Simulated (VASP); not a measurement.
A 63-atom supercell of CdTe (zinc blende) holds Cu on the Cd site with a neighbouring Te vacancy in charge state +0. It is relaxed twice, with the total moment held at 1 and at 3 μB. Level of theory: PBE GGA, VASP's PBE PAW potentials (set 64) (plane waves; VASP 6.6.1). Run with PREC = Normal, LREAL = Auto, ISYM = 0, EDIFF = 1E-5, 400 eV cut-off, 1×1×1 Γ-centred mesh, Gaussian smearing of 0.050 eV, potentials Cd Te Cu.

The supercell is sampled at Γ alone, which is coarse: total energies, pressure and levels can be off, energies of defects by several tenths of an eV.

Problem. Which spin state lies lower, and by how much?

Solution. The state with 1 μB lies lower, by 1.50 eV.

The cell is a supercell with a defect, built from CdTe (zinc blende).
